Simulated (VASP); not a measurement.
# CuC2 with LDA: from relaxation to properties

What structure does CuC2 take at this level, and what are its properties? The steps: full relaxation (LDA), second relaxation, density, ELF and potential (LDA), bands along the symmetry lines (LDA), total and projected DOS (LDA), core levels (LDA) and vibrations at Γ (LDA). The cell is invented: it takes the structure of COD entry 1537763, Si2Ni (space group 225 there), with all of its atoms replaced by other elements, volume scaled by an estimate. It may not be a known or stable phase. Left out of this account: at least 1 further run (relaxation: a spoilt try).

Method: LDA; plane waves and PAW (Cu, C); invented cell, in VASP 6.6.1.

### Step 1. Starting point

Before any relaxation, the start is as follows. The structure is cubic, space group Fm-3m (No. 225). Conventional cell: a = 5.058 Å, b = 5.058 Å, c = 5.058 Å, α = 90.00°, β = 90.00°, γ = 90.00°. Nearest to Cu lie 8 C at 2.19 Å. C has 4 Cu at 2.19 Å nearest. It derives from Si2Ni. It takes the structure of COD entry 1537763, Si2Ni (space group 225 there), with all of its atoms replaced by other elements, volume scaled by an estimate. Farther neighbours are not listed.

### Step 2. Full relaxation (LDA)

Properties are meant for the cell that this level of theory prefers, so cell and atoms are relaxed first (ISIF = 3) until forces and stress are small; EDIFFG sets the threshold. LDA, the lowest rung, knows the local density alone.

Input file INCAR:

```
SYSTEM = CuC2
PREC = Accurate
ENCUT = 520
EDIFF = 1E-06
NELM = 100
ISMEAR = -1
SIGMA = 0.05
LREAL = .FALSE.
ALGO = Normal
GGA = CA
LORBIT = 11
LWAVE = .FALSE.
LCHARG = .FALSE.
IBRION = 2
NSW = 60
ISIF = 3
EDIFFG = -0.01
```

Input file POSCAR:

```
CuC2
1.0
    0.0000000000      2.5290590000      2.5290590000
    2.5290590000      0.0000000000      2.5290590000
    2.5290590000      2.5290590000      0.0000000000
Cu C
1 2
Direct
    0.0000000000      0.0000000000      0.0000000000
    0.2500000000      0.2500000000      0.2500000000
    0.7500000000      0.7500000000      0.7500000000
```

Input file KPOINTS:

```
Automatic mesh
0
Gamma
8 8 8
0 0 0
```

Potentials, in the order of the species: Cu and C (LDA family, release 64).

Run with:

```bash
mpirun -np 1 vasp_std
```

What it wrote:

```text
[banner, memory and clock lines left out]
running    1 mpi-ranks, on    1 nodes
 distrk:  each k-point on    1 cores,    1 groups
 distr:  one band on    1 cores,    1 groups

 POSCAR found type information on POSCAR CuC
 POSCAR found :  2 types and       3 ions
 LDA part: xc-table for (Slater(with rela. corr.)+CA(PZ))
 , standard interpolation
 POSCAR, INCAR and KPOINTS ok, starting setup
 FFT: planning ... GRIDC
 FFT: planning ... GRID_SOFT
 FFT: planning ... GRID
 WAVECAR not read
 entering main loop
       N       E                     dE             d eps       ncg     rms          rms(c)
DAV:   1     0.969080472601E+02    0.96908E+02   -0.92566E+03   786   0.187E+03
DAV:   2    -0.109607355236E+02   -0.10787E+03   -0.10303E+03   809   0.315E+02
DAV:   3    -0.219736559893E+02   -0.11013E+02   -0.10017E+02  1117   0.927E+01
DAV:   4    -0.224225557536E+02   -0.44890E+00   -0.44191E+00   858   0.180E+01
DAV:   5    -0.224371911769E+02   -0.14635E-01   -0.14576E-01   981   0.336E+00    0.271E+01
DAV:   6    -0.392902907126E+02   -0.16853E+02   -0.18446E+02   770   0.562E+02    0.236E+01
DAV:   7    -0.203015635625E+02    0.18989E+02   -0.40774E+01   889   0.151E+02    0.116E+01
DAV:   8    -0.178494646072E+02    0.24521E+01   -0.34493E+00  1115   0.682E+01    0.711E+00
DAV:   9    -0.167558983853E+02    0.10936E+01   -0.33048E+00  1072   0.775E+01    0.943E-01
DAV:  10    -0.168096913159E+02   -0.53793E-01   -0.65987E-01   804   0.822E+00    0.695E-01
DAV:  11    -0.168072056869E+02    0.24856E-02   -0.21793E-02  1033   0.251E+00    0.735E-01
DAV:  12    -0.168228623828E+02   -0.15657E-01   -0.14912E-01  1011   0.165E+01    0.124E+00
DAV:  13    -0.168003579796E+02    0.22504E-01   -0.43912E-02   924   0.934E+00    0.233E-01
DAV:  14    -0.167995185897E+02    0.83939E-03   -0.50841E-03  1137   0.169E+00    0.135E-02
DAV:  15    -0.167996154946E+02   -0.96905E-04   -0.66840E-04  1156   0.611E-01    0.655E-02
DAV:  16    -0.167995553110E+02    0.60184E-04   -0.15800E-04  1114   0.491E-01    0.572E-03
DAV:  17    -0.167995568035E+02   -0.14925E-05   -0.18571E-05   774   0.428E-02    0.491E-03
DAV:  18    -0.167995580865E+02   -0.12830E-05   -0.11046E-06   377   0.484E-02    0.101E-02
DAV:  19    -0.167995566160E+02    0.14705E-05   -0.22407E-06   377   0.742E-02    0.140E-03
DAV:  20    -0.167995565951E+02    0.20943E-07   -0.30990E-07   377   0.137E-02
   1 F= -.16799557E+02 E0= -.16789594E+02  d E =-.167996E+02
 curvature:   0.00 expect dE= 0.000E+00 dE for cont linesearch  0.000E+00
 trial: gam= 0.00000 g(F)=  0.178E-46 g(S)=  0.170E+01 ort = 0.000E+00 (trialstep = 0.100E+01)
 search vector abs. value=  0.170E+01
 bond charge predicted
       N       E                     dE             d eps       ncg     rms          rms(c)
DAV:   1    -0.513241507948E+02   -0.34525E+02   -0.27988E+02   895   0.525E+02    0.593E+01
DAV:   2    -0.753906982669E+02   -0.24067E+02   -0.48682E+02   874   0.918E+02    0.324E+01
DAV:   3    -0.272109993628E+02    0.48180E+02   -0.12228E+02   924   0.206E+02    0.167E+01
DAV:   4    -0.131881194852E+03   -0.10467E+03   -0.48402E+02  1121   0.833E+02    0.812E+01
DAV:   5    -0.198504951878E+02    0.11203E+03   -0.18888E+02  1124   0.256E+02    0.154E+01
DAV:   6    -0.175416876959E+02    0.23088E+01   -0.18441E+01  1019   0.147E+02    0.434E+00
DAV:   7    -0.176744329292E+02   -0.13275E+00   -0.42072E+00  1097   0.846E+01    0.437E+00
DAV:   8    -0.176949587560E+02   -0.20526E-01   -0.30466E+00   842   0.823E+01    0.410E+00
DAV:   9    -0.174443589325E+02    0.25060E+00   -0.36415E-01   916   0.318E+01    0.144E+00
DAV:  10    -0.174135080614E+02    0.30851E-01   -0.13995E-01  1121   0.154E+01    0.418E-01
DAV:  11    -0.174149446896E+02   -0.14366E-02   -0.28223E-02   794   0.163E+00    0.376E-01
DAV:  12    -0.174163571378E+02   -0.14124E-02   -0.13334E-03  1176   0.160E+00    0.521E-01
DAV:  13    -0.174148914656E+02    0.14657E-02   -0.21849E-03   987   0.149E+00    0.363E-01
DAV:  14    -0.174129913015E+02    0.19002E-02   -0.34913E-03   789   0.260E+00    0.121E-01
DAV:  15    -0.174126886069E+02    0.30269E-03   -0.66085E-04   979   0.251E-01    0.644E-02
DAV:  16    -0.174126319383E+02    0.56669E-04   -0.24421E-04   839   0.640E-01    0.326E-02
DAV:  17    -0.174126154337E+02    0.16505E-04   -0.17583E-04  1112   0.413E-01    0.286E-02
DAV:  18    -0.174126053110E+02    0.10123E-04   -0.47510E-05  1014   0.315E-01    0.115E-02
DAV:  19    -0.174126037447E+02    0.15663E-05   -0.93802E-06  1005   0.758E-02    0.302E-03
DAV:  20    -0.174126036512E+02    0.93525E-07   -0.23713E-07   392   0.179E-02
   2 F= -.17412604E+02 E0= -.17403982E+02  d E =-.613047E+00
[...]
3 F= -.17524892E+02 E0= -.17512893E+02  d E =-.725335E+00
[...]
4 F= -.17524881E+02 E0= -.17513146E+02  d E =-.725324E+00
[...]
5 F= -.17524922E+02 E0= -.17512949E+02  d E =-.412827E-04
 trial-energy change:   -0.000041  1 .order   -0.000041   -0.000382    0.000299
 step:   0.5342(harm=  0.5342)  dis= 0.00000  next Energy=   -17.524988 (dE=-0.107E-03)
 bond charge predicted
       N       E                     dE             d eps       ncg     rms          rms(c)
DAV:   1    -0.175260471967E+02   -0.11252E-02   -0.12162E-02   809   0.394E+00    0.302E-01
DAV:   2    -0.175273929643E+02   -0.13458E-02   -0.15242E-02   839   0.608E+00    0.384E-01
DAV:   3    -0.175250366974E+02    0.23563E-02   -0.63325E-03   819   0.399E+00    0.567E-02
DAV:   4    -0.175249832124E+02    0.53485E-04   -0.21617E-04   966   0.278E-01    0.112E-02
DAV:   5    -0.175249819467E+02    0.12657E-05   -0.67439E-06   976   0.344E-02    0.739E-03
DAV:   6    -0.175249811645E+02    0.78221E-06   -0.84649E-07   432   0.374E-02
   6 F= -.17524981E+02 E0= -.17513113E+02  d E =-.100191E-03
 curvature:  -0.27 expect dE=-0.104E-06 dE for cont linesearch -0.104E-06
 trial: gam=-0.03012 g(F)=  0.512E-45 g(S)=  0.388E-06 ort = 0.125E-04 (trialstep = 0.869E+00)
 search vector abs. value=  0.475E-09
 reached required accuracy - stopping structural energy minimisation
```

Wall time 73 s (1 MPI rank of AMD EPYC 7R43, shared host); peak memory 0.11 GiB.

Lines that name or quote the potential files are left out of all logs, and their timing lines are given in words.

OUTCAR, selected parts (step 2):

```text
ion  position               nearest neighbor table
   1  0.000  0.000  0.000-   3 2.19   3 2.19   3 2.19   2 2.19   3 2.19   2 2.19   2 2.19   2 2.19

  LATTYP: Found a face centered cubic cell.
 ALAT       =     5.0581180000

 Subroutine GETGRP returns: Found 48 space group operations
 (whereof 48 operations were pure point group operations)

The static configuration has the point symmetry O_h .

 Found     29 irreducible k-points:

   k-points           NKPTS =     29   k-points in BZ     NKDIM =     29   number of bands    NBANDS=     13

   dimension x,y,z NGX =    28 NGY =   28 NGZ =   28
   dimension x,y,z NGXF=    56 NGYF=   56 NGZF=   56

   ENCUT  =  520.0 eV  38.22 Ry    6.18 a.u.   6.65  6.65  6.65*2*pi/ulx,y,z

   NELECT =      19.0000    total number of electrons

 k-points in reciprocal lattice and weights: Automatic mesh
   0.00000000  0.00000000  0.00000000       0.002
   0.12500000  0.00000000  0.00000000       0.016
   0.25000000  0.00000000  0.00000000       0.016
   0.37500000  0.00000000  0.00000000       0.016
   0.50000000  0.00000000  0.00000000       0.008
   0.12500000  0.12500000  0.00000000       0.012
   0.25000000  0.12500000  0.00000000       0.047
   0.37500000  0.12500000  0.00000000       0.047
   0.50000000  0.12500000  0.00000000       0.047
[...]
-0.37500000  0.50000000  0.12500000       0.023
  -0.25000000  0.50000000  0.25000000       0.012

 average (electrostatic) potential at core
       1 -66.2143       2 -52.8023       3 -52.8023

 E-fermi :   7.6346

 k-point     1 :       0.0000    0.0000    0.0000
  band No.  band energies     occupation
    ...
      3       0.7704      2.00000
      4       0.7704      2.00000
      5       3.0792      2.00000
      6       3.0792      2.00000
      7       3.4907      2.00000
      8       8.7238      0.00000
      9       8.7238      0.00000
     10       8.7238      0.00000
     11       9.9477      0.00000
     12       9.9477      0.00000
    ...

 k-point     2 :       0.1250    0.0000    0.0000
  band No.  band energies     occupation
    ...
      4       0.8744      2.00000
      5       3.0345      2.00000
      6       3.0345      2.00000
      7       4.1156      2.00000
      8       7.6531      0.81662
      9       8.3675      0.00000
     10       8.3675      0.00000
     11       9.8239      0.00000
     12       9.8239      0.00000
     13      10.0692      0.00000

 k-point     3 :       0.2500    0.0000    0.0000
  band No.  band energies     occupation
    ...
      6       2.9782      2.00000
      7       4.4829      2.00000
      8       6.6711      2.00000
      9       7.5134      1.83714
     10       7.5134      1.83714
     11       9.5737      0.00000
     12       9.5737      0.00000
     13       9.7355      0.00000

  Total        0.0028359      0.0028359      0.0028359     -0.0000000     -0.0000000      0.0000000
  in kB        0.1757580      0.1757580      0.1757580     -0.0000000     -0.0000000      0.0000000
  external PRESSURE =       0.1757580 kB  Pullay stress =       0.0000000 kB

  energy-cutoff  :      520.00
  volume of cell :       25.85
      direct lattice vectors                 reciprocal lattice vectors
    -0.000000000  2.346840461  2.346840461    -0.213052403  0.213052403  0.213052403
     2.346840461 -0.000000000  2.346840461     0.213052403 -0.213052403  0.213052403
     2.346840461  2.346840461  0.000000000     0.213052403  0.213052403 -0.213052403

 POSITION                                       TOTAL-FORCE (eV/Angst)
 -----------------------------------------------------------------------------------
      2.34684      2.34684      0.00000         0.000000      0.000000      0.000000
      1.17342      1.17342      1.17342         0.000000      0.000000      0.000000
      3.52026      3.52026      3.52026        -0.000000     -0.000000     -0.000000
 -----------------------------------------------------------------------------------
    total drift:                                0.000000      0.000000      0.000000

  FREE ENERGIE OF THE ION-ELECTRON SYSTEM (eV)
  ---------------------------------------------------
  free  energy   TOTEN  =       -17.5249811645 eV

  energy  without entropy=      -17.5012443819  energy(sigma->0) =      -17.51311277

 reached required accuracy - stopping structural energy minimisation

 total charge
# of ion       s       p       d       tot
------------------------------------------
    1        0.523   0.793   9.075  10.390
    2        0.953   1.220   0.000   2.172
    3        0.953   1.220   0.000   2.172
--------------------------------------------------
tot          2.428   3.232   9.075  14.734

[... 3 further parts left out ...]
```

CONTCAR:

```
CuC2
   1.00000000000000
    -0.0000000000000000    2.3468404613931351    2.3468404613931351
     2.3468404613931351   -0.0000000000000000    2.3468404613931351
     2.3468404613931351    2.3468404613931351    0.0000000000000000
  Cu              C
     1     2
Direct
     0.0000000000000000    0.0000000000000000    1.0000000000000000
     0.2500000000000000    0.2500000000000000    0.2500000000000000
     0.7500000000000000    0.7500000000000000    0.7500000000000000
```

This run has no spin polarisation. Its electron count is odd, so without a moment it is a metal by construction. After so large a change of volume the plane waves of the start cell no longer fit, so the final stress carries a basis-set error. The run keeps the 48 symmetry operations of its start, so it cannot find a distortion of lower symmetry.

Relaxation path:

| step | energy less that of the first step (eV) | largest force (eV/Å) | pressure (GPa) | volume (Å³) |
| --- | --- | --- | --- | --- |
| 1 | 0.0000 | 0.0000 | -29.36 | 32.35 |
| 2 | -0.6130 | 0.0000 | 20.56 | 23.95 |
| 3 | -0.7253 | 0.0000 | -0.48 | 25.91 |
| 4 | -0.7253 | 0.0000 | 0.57 | 25.79 |
| 5 | -0.7254 | 0.0000 | -0.44 | 25.90 |
| 6 | -0.7254 | 0.0000 | 0.02 | 25.85 |

| conventional cell, symmetrised | before | after | change |
| --- | --- | --- | --- |
| a (Å) | 5.058 | 4.694 | -7.2 % |
| b (Å) | 5.058 | 4.694 | -7.2 % |
| c (Å) | 5.058 | 4.694 | -7.2 % |
| volume (Å³/atom) | 10.78 | 8.62 | -20.1 % |

The relaxed structure:

```xyz
3
Lattice="0.0000 2.3468 2.3468 2.3468 0.0000 2.3468 2.3468 2.3468 0.0000" Properties=species:S:1:pos:R:3 pbc="T T T"
Cu    0.0000    0.0000    0.0000
C     1.1734    1.1734    1.1734
C     3.5203    3.5203    3.5203
```

This step gave:

```
electrons                              : 19
bands                                  : 13
irreducible k-points                   : 29
symmetry operations                    : 48
free energy (TOTEN)                    : -17.52 eV
energy at zero smearing                : -17.51 eV
Fermi energy                           : 7.635 eV
pressure                               : 0.01758 GPa
metallic, judged on the points sampled : yes
SCF cycles over all ionic steps        : 70
```

It ends with forces that vanish by symmetry and a pressure of 0.02 GPa.

(Part 1 of 4 ends here.)

[Lines on the potential files, build, host, timing and source positions are cut from VASP's logs without a mark.]

[Logs are printed without paths, hosts, clocks, repeated set-up lines and the standing remarks that a program may print on its own settings, such as how far it seeks lower states.]

[Hosts, paths, dates, database ids (printed as entryN), source tags and the programs' standing remarks are cut or masked in the printed files.]

[A measured line is paired with the nearest computed mode of its activity, which favours agreement.]

[In band tables of VASP the shares of atoms and orbitals are scaled to a sum of 1 inside the atoms' spheres.]
